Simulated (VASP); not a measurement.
Calculation: PBEsol GGA, VASP's PBE PAW potentials (set 64) (plane waves; VASP).

The input files of a VASP run:

**INCAR**
```
SYSTEM = CdTe
PREC = Accurate; ENCUT = 500; LREAL = .FALSE.
LASPH = .TRUE.
EDIFF = 1E-6; NELM = 100; ALGO = Normal
LMAXMIX = 4
ISMEAR = 0; SIGMA = 0.05
GGA = PS
IBRION = 2; NSW = 40; ISIF = 3
EDIFFG = -0.02; PSTRESS = 300
LWAVE = .FALSE.; LCHARG = .FALSE.
```

KPOINTS:
```
Automatic mesh
0
Gamma
8 8 8
0 0 0
```

**POSCAR**
```
CdTe
1
    0.0000000000     2.9790817839     2.9790817839
    2.9790817839     0.0000000000     2.9790817839
    2.9790817839     2.9790817839     0.0000000000
Cd Te
1 1
Direct
  0.0000000000   0.0000000000   0.0000000000
  0.2500000000   0.2500000000   0.2500000000
```

POTCAR, in this order: Cd Te (PBE.64 set). Program: vasp_std.

What VASP printed:

OSZICAR:
```
       N       E                     dE             d eps       ncg     rms          rms(c)
DAV:   1     0.104363474127E+03    0.10436E+03   -0.87065E+03   762   0.121E+03
DAV:   2    -0.140929792505E+01   -0.10577E+03   -0.10233E+03   844   0.286E+02
DAV:   3    -0.498667586365E+01   -0.35774E+01   -0.35717E+01   924   0.551E+01
DAV:   4    -0.501619259960E+01   -0.29517E-01   -0.29515E-01  1043   0.460E+00
DAV:   5    -0.501628481334E+01   -0.92214E-04   -0.92213E-04   919   0.213E-01    0.100E+01
DAV:   6    -0.475230714236E+01    0.26398E+00   -0.59476E-01   864   0.130E+01    0.746E+00
DAV:   7    -0.472721851750E+01    0.25089E-01   -0.17017E-01   874   0.347E+00    0.236E+00
DAV:   8    -0.472577719308E+01    0.14413E-02   -0.17632E-02   779   0.203E+00    0.746E-01
DAV:   9    -0.472566701180E+01    0.11018E-03   -0.10537E-03   834   0.405E-01    0.240E-01
DAV:  10    -0.472567276342E+01   -0.57516E-05   -0.14252E-04   844   0.112E-01    0.721E-02
DAV:  11    -0.472568295636E+01   -0.10193E-04   -0.37838E-05   906   0.736E-02    0.277E-02
DAV:  12    -0.472568159505E+01    0.13613E-05   -0.34607E-06   854   0.271E-02    0.105E-02
DAV:  13    -0.472568165228E+01   -0.57230E-07   -0.14678E-06   637   0.102E-02
   1 F= 0.51755209E+01 E0= 0.51755209E+01  d E =0.517552E+01
       N       E                     dE             d eps       ncg     rms          rms(c)
DAV:   1    -0.139951555625E+02   -0.92695E+01   -0.19317E+02   889   0.193E+02    0.323E+01
DAV:   2    -0.243409481614E+01    0.11561E+02   -0.47712E+01   819   0.125E+02    0.830E+00
DAV:   3    -0.195741062513E+01    0.47668E+00   -0.26615E+00   774   0.197E+01    0.306E+00
DAV:   4    -0.178218846873E+01    0.17522E+00   -0.33830E-01   814   0.306E+00    0.248E+00
DAV:   5    -0.177620266897E+01    0.59858E-02   -0.15724E-02   852   0.181E+00    0.124E+00
DAV:   6    -0.177510121215E+01    0.11015E-02   -0.10832E-02   869   0.871E-01    0.154E-01
DAV:   7    -0.177519656382E+01   -0.95352E-04   -0.28077E-04   842   0.141E-01    0.946E-02
DAV:   8    -0.177522122482E+01   -0.24661E-04   -0.35208E-05   924   0.484E-02    0.121E-02
DAV:   9    -0.177522040578E+01    0.81904E-06   -0.16197E-06   655   0.162E-02
   2 F= 0.59471841E+01 E0= 0.59471841E+01  d E =0.771663E+00
       N       E                     dE             d eps       ncg     rms          rms(c)
DAV:   1    -0.931282845012E+01   -0.75376E+01   -0.10772E+02   839   0.166E+02    0.254E+01
DAV:   2    -0.495220593911E+01    0.43606E+01   -0.10638E+01   789   0.593E+01    0.112E+01
DAV:   3    -0.440543784737E+01    0.54677E+00   -0.82813E-01   859   0.138E+01    0.963E+00
DAV:   4    -0.422341744540E+01    0.18202E+00   -0.22504E-01   789   0.420E+00    0.253E+00
DAV:   5    -0.421701595676E+01    0.64015E-02   -0.12929E-02   829   0.111E+00    0.654E-01
DAV:   6    -0.421689366731E+01    0.12229E-03   -0.22802E-03   802   0.673E-01    0.165E-01
DAV:   7    -0.421692869140E+01   -0.35024E-04   -0.66134E-04   814   0.382E-01    0.931E-02
DAV:   8    -0.421694545638E+01   -0.16765E-04   -0.66247E-05   874   0.118E-01    0.183E-02
DAV:   9    -0.421694175557E+01    0.37008E-05   -0.16196E-05   809   0.731E-02    0.166E-02
DAV:  10    -0.421694125430E+01    0.50127E-06   -0.12127E-06   477   0.133E-02
   3 F= 0.50586844E+01 E0= 0.50586844E+01  d E =-.116837E+00
       N       E                     dE             d eps       ncg     rms          rms(c)
DAV:   1    -0.418539172078E+01    0.31550E-01   -0.44973E-02   864   0.316E+00    0.346E-01
DAV:   2    -0.418326377316E+01    0.21279E-02   -0.56337E-03   859   0.142E+00    0.140E-01
DAV:   3    -0.418306761408E+01    0.19616E-03   -0.44136E-04   804   0.266E-01    0.112E-01
DAV:   4    -0.418303576749E+01    0.31847E-04   -0.88407E-05   809   0.933E-02    0.127E-02
DAV:   5    -0.418303456625E+01    0.12012E-05   -0.86334E-06   799   0.488E-02    0.125E-02
DAV:   6    -0.418303501610E+01   -0.44985E-06   -0.18104E-06   528   0.145E-02
   4 F= 0.50581812E+01 E0= 0.50581812E+01  d E =-.117340E+00
       N       E                     dE             d eps       ncg     rms          rms(c)
DAV:   1    -0.417048463784E+01    0.12550E-01   -0.62598E-03   869   0.118E+00    0.131E-01
DAV:   2    -0.417018420525E+01    0.30043E-03   -0.78854E-04   854   0.530E-01    0.526E-02
DAV:   3    -0.417015717035E+01    0.27035E-04   -0.62533E-05   809   0.100E-01    0.421E-02
DAV:   4    -0.417015397211E+01    0.31982E-05   -0.12466E-05   804   0.350E-02    0.485E-03
DAV:   5    -0.417015392201E+01    0.50094E-07   -0.11597E-06   377   0.184E-02
   5 F= 0.50581709E+01 E0= 0.50581709E+01  d E =-.117350E+00
```

**OUTCAR**
```
------------------------ aborting loop because EDIFF is reached ----------------------------------------
  FORCE on cell =-STRESS in cart. coord.  units (eV):
  Direction    XX          YY          ZZ          XY          YZ          ZX
  --------------------------------------------------------------------------------------
  Total        9.2570800      9.2570800      9.2570800      0.0000000      0.0000000      0.0000000
  in kB      300.9347908    300.9347908    300.9347908      0.0000000      0.0000000      0.0000000
  external PRESSURE =       0.9347908 kB  Pullay stress =     300.0000000 kB
  volume of cell :       49.28
      direct lattice vectors                 reciprocal lattice vectors
     0.000000000  2.910007235  2.910007235    -0.171820879  0.171820879  0.171820879
     2.910007235 -0.000000000  2.910007235     0.171820879 -0.171820879  0.171820879
     2.910007235  2.910007235 -0.000000000     0.171820879  0.171820879 -0.171820879
  FREE ENERGIE OF THE ION-ELECTRON SYSTEM (eV)
  ---------------------------------------------------
  free  energy   TOTEN  =        -4.1701539220 eV

  energy  without entropy=       -4.1701539220  energy(sigma->0) =       -4.17015392
  enthalpy is  TOTEN    =         5.0581709320 eV   P V=        9.2283248540

 reached required accuracy - stopping structural energy minimisation
```
(Selected blocks of OUTCAR.)

CONTCAR:
```
CdTe
   1.00000000000000
     0.0000000000000000    2.9100072346476424    2.9100072346476424
     2.9100072346476424   -0.0000000000000000    2.9100072346476424
     2.9100072346476424    2.9100072346476424   -0.0000000000000000
  Cd              Te
     1     1
Direct
     0.0000000000000000    0.0000000000000000    0.0000000000000000
     0.2500000000000000    0.2500000000000000    0.2500000000000000
```

Energy and stress use the plane-wave basis of the starting cell.

The compound is CdTe in the zinc blende structure. This run relaxes it under an external pressure of 30 GPa. Zinc blende is hypothetical at this pressure: real CdTe turns to rock salt at a far lower one. Symmetry was kept, so distortions that lower it aren't found.
